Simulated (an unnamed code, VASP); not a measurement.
# TiBr3 in two plane-wave programs, part 2 of 2

Aim: how closely do two programs agree when they are given the same cell, functional and k mesh? Of the first pair: The structure shown is the start of the unnamed-code relaxation below; VASP solves that cell, so the two are compared at the walk's first step.

VASP 6.6.1 and the unnamed code.

So far: Set-up; the unnamed code: relaxation, PBE; VASP: single point, PBE, start cell, pair 1.

## 3. VASP: single point, PBE, start cell, pair 1 (continued)

Level of this step: PBE, no spin polarisation; plane waves and PAW (Ti_sv, Br) (VASP).

Numbers of over 12 decimals in the logs are rounded to 6 here.

Parts of OUTCAR (step 3):

```text
ion  position               nearest neighbor table
   1  0.333  0.667  0.319-   6 2.55   3 2.55   8 2.55   4 2.55   7 2.55   5 2.55
   2  0.667  0.333  0.319-   6 2.55   3 2.55   7 2.55   5 2.55   8 2.55   4 2.55
   3  0.360  0.000  0.368-   1 2.55   2 2.55
   4  0.000  0.360  0.368-   1 2.55   2 2.55
   5  0.640  0.640  0.368-   2 2.55   1 2.55
   6  0.640  0.000  0.270-   1 2.55   2 2.55
   7  0.000  0.640  0.270-   2 2.55   1 2.55
   8  0.360  0.360  0.270-   1 2.55   2 2.55

  LATTYP: Found a hexagonal cell.
 ALAT       =     6.5125000000
 C/A-ratio  =     4.5505105566

 Subroutine GETGRP returns: Found 12 space group operations
 (whereof  6 operations were pure point group operations)

The static configuration has the point symmetry C_3v.
 The point group associated with its full space group is D_3d.

 Found      7 irreducible k-points:

   k-points           NKPTS =      7   k-points in BZ     NKDIM =      7   number of bands    NBANDS=     41

   dimension x,y,z NGX =    42 NGY =   42 NGZ =  196
   dimension x,y,z NGXF=    84 NGYF=   84 NGZF=  392

   ENCUT  =  400.0 eV  29.40 Ry    5.42 a.u.  10.62 10.62 48.33*2*pi/ulx,y,z

   NELECT =      66.0000    total number of electrons

 k-points in reciprocal lattice and weights: Automatic mesh
   0.00000000  0.00000000  0.00000000       0.028
   0.16666667  0.00000000  0.00000000       0.167
   0.33333333  0.00000000  0.00000000       0.167
   0.50000000 -0.00000000  0.00000000       0.083
   0.16666667  0.16666667  0.00000000       0.167
   0.33333333  0.16666667  0.00000000       0.333
   0.33333333  0.33333333  0.00000000       0.056

 dipolmoment           0.000000      0.000000      0.000001 electrons x Angstroem

 average (electrostatic) potential at core
       1 -85.3934       2 -85.3934       3 -69.6079       4 -69.6079       5 -69.6079
       6 -69.6079       7 -69.6079       8 -69.6079

 E-fermi :  -2.9677

 k-point     1 :       0.0000    0.0000    0.0000
  band No.  band energies     occupation
    ...
     28      -6.1293      2.00000
     29      -5.8695      2.00000
     30      -5.8695      2.00000
     31      -5.4970      2.00000
     32      -5.4970      2.00000
     33      -2.8470      0.00478
     34      -2.8412      0.00357
     35      -2.8412      0.00357
     36      -2.7465      0.00003
     37      -2.5808      0.00000
    ...

 k-point     2 :       0.1667    0.0000    0.0000
  band No.  band energies     occupation
    ...
     28      -6.1746      2.00000
     29      -5.9356      2.00000
     30      -5.8297      2.00000
     31      -5.8140      2.00000
     32      -5.5756      2.00000
     33      -2.9349      0.32458
     34      -2.8073      0.00066
     35      -2.8047      0.00058
     36      -2.6735      0.00000
     37      -2.5932      0.00000
    ...

 k-point     3 :       0.3333    0.0000    0.0000
  band No.  band energies     occupation
    ...
     29      -6.1917      2.00000
     30      -5.9924      2.00000
     31      -5.7648      2.00000
     32      -5.6240      2.00000
     33      -3.0273      1.90336
     34      -2.9243      0.20449
     35      -2.7863      0.00023
     36      -2.5958      0.00000
     37      -2.5393      0.00000
     38      -2.4891      0.00000
    ...

  Total        1.7633693      1.7633690      3.6042436      0.0000000      0.0000000     -0.0000000
  in kB        2.5954934      2.5954930      5.3050659      0.0000000      0.0000000     -0.0000000
  external PRESSURE =       3.4986841 kB  Pullay stress =       0.0000000 kB

  energy-cutoff  :      400.00
  volume of cell :     1088.51
      direct lattice vectors                 reciprocal lattice vectors
     6.512500000  0.000000000  0.000000000     0.153550864  0.088652639  0.000000000
    -3.256250000  5.639990000  0.000000000     0.000000000  0.177305279  0.000000000
     0.000000000  0.000000000 29.635200000     0.000000000  0.000000000  0.033743656

 POSITION                                       TOTAL-FORCE (eV/Angst)
 -----------------------------------------------------------------------------------
     -0.00000      3.75999      9.45880         0.000000     -0.000000     -0.000000
      3.25625      1.88000      9.45880         0.000000     -0.000000     -0.000000
      2.34450      0.00000     10.91760        -0.266709     -0.000000      0.437210
     -1.17225      2.03040     10.91760         0.133355     -0.230977      0.437210
      2.08400      3.60959     10.91760         0.133355      0.230977      0.437210
      4.16800      0.00000      8.00000         0.266709     -0.000000     -0.437210
     -2.08400      3.60959      8.00000        -0.133355      0.230977     -0.437210
      1.17225      2.03040      8.00000        -0.133355     -0.230977     -0.437210
 -----------------------------------------------------------------------------------
    total drift:                                0.000003     -0.004950      0.002050

  FREE ENERGIE OF THE ION-ELECTRON SYSTEM (eV)
  ---------------------------------------------------
  free  energy   TOTEN  =       -34.8680655993 eV

  energy  without entropy=      -34.8387853668  energy(sigma->0) =      -34.85342548

 vacuum level on the upper side and lower side of the slab         1.605         1.605

 total charge
# of ion       s       p       d       tot
------------------------------------------
    1        2.159   6.128   1.830  10.118
    2        2.159   6.128   1.830  10.118
    3        1.614   3.261   0.023   4.897
    4        1.614   3.261   0.023   4.897
    5        1.614   3.261   0.023   4.897
    6        1.614   3.261   0.023   4.897
    7        1.614   3.261   0.023   4.897
    8        1.614   3.261   0.023   4.897
--------------------------------------------------
tot         14.002  31.822   3.796  49.620

[... 3 further parts left out ...]
```

This run has no spin polarisation, so a moment on Ti, if there is one, isn't seen.

## 4. Differences

Known differences besides the potentials themselves: the unnamed code cuts the interaction across the vacuum, VASP repeats the sheet with a dipole correction (LDIPOL); the cutoff is 420 eV in the unnamed code and 400 eV in VASP. Total energies have different zeros and are not compared.

Forces (eV/Å; atoms numbered as in POSCAR):

```tsv
atom	unnamed code x, y, z	VASP x, y, z
Ti1	0.000, 0.000, 0.000	0.000, 0.000, 0.000
Ti2	0.000, 0.000, 0.000	0.000, 0.000, 0.000
Br3	-0.260, 0.000, 0.426	-0.267, 0.000, 0.437
Br4	0.130, -0.225, 0.426	0.133, -0.231, 0.437
Br5	0.130, 0.225, 0.426	0.133, 0.231, 0.437
Br6	0.260, 0.000, -0.426	0.267, 0.000, -0.437
Br7	-0.130, 0.225, -0.426	-0.133, 0.231, -0.437
Br8	-0.130, -0.225, -0.426	-0.133, -0.231, -0.437
```

The forces differ by 6.6 meV/Å r.m.s., which is 2.6 % of the r.m.s. force of 0.256 eV/Å (both taken over all components). Where the cell holds vacuum, a pressure given here is an average over it and none of the material.

## 5. The unnamed code: relaxation, PBE

This run makes the geometry at which the two programs are then compared.

The structure compared here is the end of the unnamed-code relaxation.

This is the run of step 2 again, met here at its other cell.

## 6. VASP: single point, PBE, relaxed cell, pair 2

The same cell, functional, mesh and smearing now go to VASP, with its own data sets.

Contents of INCAR:

```
SYSTEM = TiBr3
PREC = Accurate
ENCUT = 400
EDIFF = 1E-06
NELM = 120
ISMEAR = -1
SIGMA = 0.02
LREAL = .FALSE.
ALGO = Normal
GGA = PE
NBANDS = 41
LASPH = .TRUE.
LORBIT = 11
LWAVE = .FALSE.
LCHARG = .FALSE.
ISIF = 2
LDIPOL = .TRUE.
IDIPOL = 3
DIPOL = 0.5 0.5 0.319
LVHAR = .TRUE.
GGA_COMPAT = .FALSE.
NELMDL = -8
KPAR = 2
```

Contents of POSCAR:

```
TiBr3
1.0
    6.4092610762      0.0000000000      0.0000000000
   -3.2046305381      5.5505829115      0.0000000000
    0.0000000000      0.0000000000     29.6351999997
Ti Br
2 6
Direct
    0.3333333333      0.6666666667      0.3191744952
    0.6666666666      0.3333333334      0.3191744952
    0.3483015123      0.0000000000      0.3703246310
    1.0000000000      0.3483015123      0.3703246310
    0.6516984877      0.6516984877      0.3703246310
    0.6516984877      0.0000000000      0.2680243594
    1.0000000000      0.6516984877      0.2680243594
    0.3483015123      0.3483015123      0.2680243594
```

Contents of KPOINTS:

```
Automatic mesh
0
Gamma
6 6 1
0 0 0
```

PAW data sets: Ti_sv and Br (PBE family, release 64).

Command:

```sh
mpirun -np 2 vasp_std
```

Output:

```text
[... set-up lines as in an earlier step ...]
 entering main loop
       N       E                     dE             d eps       ncg     rms          rms(c)
DAV:   1     0.563406882347E+03    0.56341E+03   -0.22711E+04   710   0.957E+02
DAV:   2     0.696371213301E+02   -0.49377E+03   -0.48366E+03   853   0.255E+02
DAV:   3    -0.328444254302E+02   -0.10248E+03   -0.10207E+03   809   0.109E+02
DAV:   4    -0.392799487490E+02   -0.64355E+01   -0.63914E+01   851   0.309E+01
[...]
DAV:  26    -0.349773634678E+02   -0.55522E-05   -0.18363E-07   473   0.188E-03    0.943E-04
DAV:  27    -0.349773672722E+02   -0.38044E-05   -0.15170E-07   465   0.114E-03    0.705E-04
DAV:  28    -0.349773682228E+02   -0.95063E-06   -0.37991E-08   449   0.859E-04
   1 F= -.34977368E+02 E0= -.34966063E+02  d E =-.226109E-01
```

Hardware: 2 MPI ranks of Intel Xeon Platinum 8375C at 2.90GHz (Ice Lake), shared host.

From OUTCAR (step 6):

```text
  Total       -0.1145313     -0.1145313     -0.0962084      0.0000000      0.0000000      0.0000000
  in kB       -0.1740526     -0.1740526     -0.1462073      0.0000000      0.0000000      0.0000000
  external PRESSURE =      -0.1647708 kB  Pullay stress =       0.0000000 kB

 POSITION                                       TOTAL-FORCE (eV/Angst)
 -----------------------------------------------------------------------------------
     -0.00000      3.70039      9.45880         0.000000     -0.000000      0.000000
      3.20463      1.85019      9.45880         0.000000      0.000000      0.000000
      2.23236      0.00000     10.97464        -0.013237      0.000000      0.013056
     -1.11618      1.93328     10.97464         0.006618     -0.011463      0.013056
      2.08845      3.61731     10.97464         0.006618      0.011463      0.013056
      4.17691      0.00000      7.94296         0.013237      0.000000     -0.013056
     -2.08845      3.61731      7.94296        -0.006618      0.011463     -0.013056
      1.11618      1.93328      7.94296        -0.006618     -0.011463     -0.013056
 -----------------------------------------------------------------------------------
    total drift:                                0.000002     -0.000000      0.000192

  FREE ENERGIE OF THE ION-ELECTRON SYSTEM (eV)
  ---------------------------------------------------
  free  energy   TOTEN  =       -34.9773682228 eV

  energy  without entropy=      -34.9547572885  energy(sigma->0) =      -34.96606276

[... 1 part as in an earlier step ...]

[... 2 further parts left out ...]
[key lines of the parts left out:]
E-fermi :  -3.0728
```

## 7. Differences

The largest component of a force difference here is 11 meV/Å. Where the cell holds vacuum, a pressure given here is an average over it and none of the material.

## 8. Results

| Property | Result |
| --- | --- |
| r.m.s. force difference (single point, PBE, start cell, pair 1) | 2.6 % of the r.m.s. force |
| r.m.s. force difference (single point, PBE, relaxed cell, pair 2) | 6.2 meV/Å |

In words: The r.m.s. force difference is 2.6 % of the r.m.s. force (single point, PBE, start cell, pair 1), within the 3 % picked in this series as the mark of a large difference. Such differences can come from data sets, numerical settings and the points named under the comparisons, not from the functional's error against experiment.

[Lines on the potential files, build, host, timing and source positions are cut from VASP's logs without a mark.]

[Logs are printed without paths, hosts, clocks, repeated set-up lines and the standing remarks that a program may print on its own settings, such as how far it seeks lower states.]

[Hosts, paths, dates, database ids (printed as entryN), source tags and the programs' standing remarks are cut or masked in the printed files.]

[VASP runs that did not converge can be left out without a line of their own.]
